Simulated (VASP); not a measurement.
The cell holds one Ge (diamond) (111) slab, with vacuum along c, ions free to move until forces fall under 0.03 eV/Å, no reconstruction beyond this cell, dipole correction on.

Here is the system:

```
CELL_PARAMETERS angstrom
      4.07065     0.00000     0.00000
     -2.03532     3.52529     0.00000
      0.00000     0.00000    31.88020
ATOMIC_POSITIONS crystal
  Ge 0.00000 0.00000 0.30339
  Ge 0.33333 0.66667 0.27905
  Ge 0.66667 0.33333 0.40859
  Ge 0.00000 0.00000 0.38277
  Ge 0.33333 0.66667 0.51302
  Ge 0.66667 0.33333 0.48698
  Ge 0.00000 0.00000 0.61723
  Ge 0.33333 0.66667 0.59141
  Ge 0.66667 0.33333 0.72095
  Ge 0.00000 0.00000 0.69661
```

Computed with PBE GGA, VASP's PBE PAW potentials (set 64) (plane waves; VASP). Run with 400 eV cut-off, 8×8×1 Γ-centred mesh, first-order Methfessel-Paxton smearing of 0.10 eV, potentials Ge_d.

```yaml
surface_energy: 1.09 J/m^2
work_function: 4.57 eV
band gap (on the k-mesh): none (metal, semimetal or under 0.01 eV)
```

The cell is a thin slab with vacuum, built from Ge (diamond): (111) face.
